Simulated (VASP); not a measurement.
VASP runs on Gd (hcp) share one base input (PBE GGA, plane waves, VASP's PBE PAW potentials (set 64)) and change the settings named in each case.

### KPOINTS
```
Automatic mesh
0
Gamma
11 11 6
0 0 0
```

### INCAR
```
# general
SYSTEM  = Gd
PREC    = Accurate
ENCUT   = 400
LREAL   = .FALSE.
LASPH   = .TRUE.

# electronic loop
EDIFF   = 1E-6
NELM    = 100
ALGO    = Normal
LMAXMIX = 6

# smearing
ISMEAR  = 1
SIGMA   = 0.1

# functional
GGA     = PE

# ions
ISIF    = 2

# output
LWAVE   = .FALSE.
LCHARG  = .FALSE.
```

### POSCAR
```
Gd
1
    1.7840020000    -3.0654930000     0.0000000000
    1.7840020000     3.0654930000     0.0000000000
    0.0000000000     0.0000000000     5.8312260000
Gd
2
Direct
  0.3333330000   0.6666670000   0.2500000000
  0.6920380000   0.3587040000   0.7500000000
```

POTCAR, in this order: Gd_3 (PBE.64 set). Program: vasp_std.

```csv
change,E(σ→0) (eV/atom),pressure (GPa),largest force (eV/Å),−TS (eV),irreducible k-points
base run,-4.5715,1.11,0.067,0.0009,244
"KGAMMA = .TRUE., KSPACING = 0.16, KPOINTS file removed",-4.5701,1.06,0.066,-0.0002,340
"KGAMMA = .TRUE., KSPACING = 0.25, KPOINTS file removed",?,?,0.087,-0.0003,123
"KGAMMA = .TRUE., KSPACING = 0.6, KPOINTS file removed",-4.5234,1.55,0.059,-0.0079,20
"KGAMMA = .TRUE., KSPACING = 0.2, KPOINTS file removed",-4.5715,1.11,0.067,0.0009,244
"KGAMMA = .TRUE., KSPACING = 0.5, KPOINTS file removed",-4.5398,0.84,0.033,-0.0091,26
```

**Question.** Fill in the missing entries.

**Answer.** 
- KGAMMA = .TRUE., KSPACING = 0.25, KPOINTS file removed, E(σ→0) (eV/atom): -4.5719
- KGAMMA = .TRUE., KSPACING = 0.25, KPOINTS file removed, pressure (GPa): 1.16

The 4f electrons are frozen in the core of the lanthanide potential, so the 4f levels and their magnetism are missing. The runs are also not spin-polarised, though real Gd is a ferromagnetic metal.

Left out are runs that ran out of time, are held back, or changed the cell or the kind of run, fixed moments of cells without a moment, rows past the twelfth, gaps on odd meshes, pressures of charged cells and columns that move by less than the noise.

The solid is elemental Gd in the hcp structure. The cell was not relaxed at this level, it is distorted from the ideal structure.
